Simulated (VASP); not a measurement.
Level of theory: PBE GGA, VASP's PBE PAW potentials (set 64) (plane waves; VASP).

VASP input:

File KPOINTS:
```
Automatic mesh
0
Gamma
7 7 7
0 0 0
```

**POSCAR**
```
SiRu
4.7486230
  1.0000000000   0.0000000000   0.0000000000
  0.0000000000   1.0000000000   0.0000000000
  0.0000000000   0.0000000000   1.0000000000
Si Ru
4 4
Cart
  0.1624200000   0.3375800000   0.6624200000
  0.3375800000   0.6624200000   0.1624200000
  0.6624200000   0.1624200000   0.3375800000
  0.8375800000   0.8375800000   0.8375800000
  0.8705900000   0.6294100000   0.3705900000
  0.6294100000   0.3705900000   0.8705900000
  0.3705900000   0.8705900000   0.6294100000
  0.1294100000   0.1294100000   0.1294100000
```

### INCAR
```
SYSTEM = SiRu
PREC = Accurate
ENCUT = 300
EDIFF = 1E-6
NELM = 100
ALGO = Normal
LREAL = .FALSE.
LASPH = .TRUE.
ISMEAR = -1
SIGMA = 0.05
GGA = PE
LMAXMIX = 4
LWAVE = .FALSE.
LCHARG = .FALSE.
ISIF = 2
```

POTCAR, in this order: Si Ru_pv (PBE.64 set). Program: vasp_std.

The run wrote:

### OUTCAR
```
 ion  position               nearest neighbor table
   1  0.162  0.338  0.662-   5 2.40   6 2.43   7 2.43   8 2.43   7 2.72   8 2.72   6 2.72   2 2.95
                             2 2.95   3 2.95   4 2.95   3 2.95   4 2.95
   2  0.338  0.662  0.162-   6 2.40   5 2.43   7 2.43   8 2.43   5 2.72   7 2.72   8 2.72   1 2.95
                             1 2.95   3 2.95   3 2.95   4 2.95   4 2.95
   3  0.662  0.162  0.338-   7 2.40   6 2.43   5 2.43   8 2.43   6 2.72   5 2.72   8 2.72   1 2.95
                             4 2.95   2 2.95   2 2.95   1 2.95   4 2.95
   4  0.838  0.838  0.838-   8 2.40   6 2.43   7 2.43   5 2.43   6 2.72   5 2.72   7 2.72   2 2.95
                             3 2.95   1 2.95   3 2.95   1 2.95   2 2.95
   5  0.871  0.629  0.371-   1 2.40   2 2.43   3 2.43   4 2.43   3 2.72   4 2.72   2 2.72   8 2.91
                             6 2.91   6 2.91   8 2.91   7 2.91   7 2.91
   6  0.629  0.371  0.871-   2 2.40   1 2.43   3 2.43   4 2.43   1 2.72   3 2.72   4 2.72   8 2.91
                             5 2.91   5 2.91   7 2.91   7 2.91   8 2.91
   7  0.371  0.871  0.629-   3 2.40   2 2.43   1 2.43   4 2.43   2 2.72   1 2.72   4 2.72   8 2.91
                             8 2.91   5 2.91   6 2.91   6 2.91   5 2.91
   8  0.129  0.129  0.129-   4 2.40   2 2.43   3 2.43   1 2.43   2 2.72   1 2.72   3 2.72   5 2.91
                             6 2.91   7 2.91   7 2.91   5 2.91   6 2.91
  LATTYP: Found a simple cubic cell.
 ALAT       =     4.7486230000
 Subroutine PRICEL returns:
 Original cell was already a primitive cell.
 Subroutine GETGRP returns: Found 12 space group operations
The static configuration has the point symmetry C_3 .
 The point group associated with its full space group is T   .
The dynamic configuration has the point symmetry C_3 .
 Subroutine INISYM returns: Found 12 space group operations
 Subroutine IBZKPT returns following result:
 Found     24 irreducible k-points:

 Following reciprocal coordinates:
            Coordinates               Weight
  0.000000  0.000000  0.000000      1.000000
  0.142857  0.000000  0.000000      6.000000
  0.285714  0.000000  0.000000      6.000000
  0.428571  0.000000  0.000000      6.000000
  0.142857  0.142857  0.000000     12.000000
  0.285714  0.142857  0.000000     12.000000
 -0.142857  0.285714  0.000000     12.000000
  0.428571  0.142857  0.000000     12.000000
 -0.142857  0.428571  0.000000     12.000000
...
```

OSZICAR:
```
       N       E                     dE             d eps       ncg     rms          rms(c)
DAV:   1     0.507067891970E+03    0.50707E+03   -0.30887E+04  2456   0.112E+03
DAV:   2    -0.394440639124E+02   -0.54651E+03   -0.53253E+03  2264   0.378E+02
DAV:   3    -0.662041219498E+02   -0.26760E+02   -0.26323E+02  2513   0.766E+01
DAV:   4    -0.666980165093E+02   -0.49389E+00   -0.49265E+00  2416   0.994E+00
DAV:   5    -0.667092970340E+02   -0.11281E-01   -0.11276E-01  2676   0.143E+00    0.305E+01
DAV:   6    -0.642146742799E+02    0.24946E+01   -0.22046E+01  2346   0.262E+01    0.712E+00
DAV:   7    -0.637598979454E+02    0.45478E+00   -0.32316E+00  2338   0.976E+00    0.708E+00
DAV:   8    -0.636508389346E+02    0.10906E+00   -0.41659E-01  2266   0.353E+00    0.768E-01
DAV:   9    -0.636494654302E+02    0.13735E-02   -0.17589E-02  2620   0.634E-01    0.479E-01
DAV:  10    -0.636489063050E+02    0.55913E-03   -0.27169E-03  2341   0.331E-01    0.118E-01
DAV:  11    -0.636488791744E+02    0.27131E-04   -0.27701E-04  2410   0.897E-02    0.528E-02
DAV:  12    -0.636488778316E+02    0.13428E-05   -0.16842E-05  2213   0.223E-02    0.112E-02
DAV:  13    -0.636488747485E+02    0.30831E-05   -0.25217E-06  1568   0.918E-03    0.403E-03
DAV:  14    -0.636488743628E+02    0.38566E-06   -0.31084E-07  1221   0.289E-03
   1 F= -.63648874E+02 E0= -.63643653E+02  d E =-.104426E-01
```

### OUTCAR
```
------------------------ aborting loop because EDIFF is reached ----------------------------------------
  FORCE on cell =-STRESS in cart. coord.  units (eV):
  Direction    XX          YY          ZZ          XY          YZ          ZX
  --------------------------------------------------------------------------------------
  Total       -1.6401692     -1.6401692     -1.6401692      0.0000000     -0.0000000      0.0000000
  in kB      -24.5412201    -24.5412201    -24.5412201      0.0000000     -0.0000000      0.0000000
  external PRESSURE =     -24.5412201 kB  Pullay stress =       0.0000000 kB
  volume of cell :      107.08
      direct lattice vectors                 reciprocal lattice vectors
     4.748623000  0.000000000  0.000000000     0.210587364  0.000000000  0.000000000
     0.000000000  4.748623000  0.000000000     0.000000000  0.210587364  0.000000000
     0.000000000  0.000000000  4.748623000     0.000000000  0.000000000  0.210587364
 POSITION                                       TOTAL-FORCE (eV/Angst)
 -----------------------------------------------------------------------------------
      0.77127      1.60304      3.14558         0.008871     -0.008871      0.008871
      1.60304      3.14558      0.77127        -0.008871      0.008871      0.008871
      3.14558      0.77127      1.60304         0.008871      0.008871     -0.008871
      3.97735      3.97735      3.97735        -0.008871     -0.008871     -0.008871
      4.13410      2.98883      1.75979         0.035834     -0.035834      0.035834
      2.98883      1.75979      4.13410        -0.035834      0.035834      0.035834
      1.75979      4.13410      2.98883         0.035834      0.035834     -0.035834
      0.61452      0.61452      0.61452        -0.035834     -0.035834     -0.035834
 -----------------------------------------------------------------------------------
    total drift:                                0.000002      0.000002     -0.000000
  FREE ENERGIE OF THE ION-ELECTRON SYSTEM (eV)
  ---------------------------------------------------
  free  energy   TOTEN  =       -63.6488743628 eV

  energy  without entropy=      -63.6384317722  energy(sigma->0) =      -63.64365307
```
(Selected blocks of OUTCAR.)

At this cut-off the stress carries a Pulay error, which pulls relaxed volumes low.

The structure comes from a computed database's SiRu entry; how it stands against other phases isn't given here. The cell was not relaxed at this level.
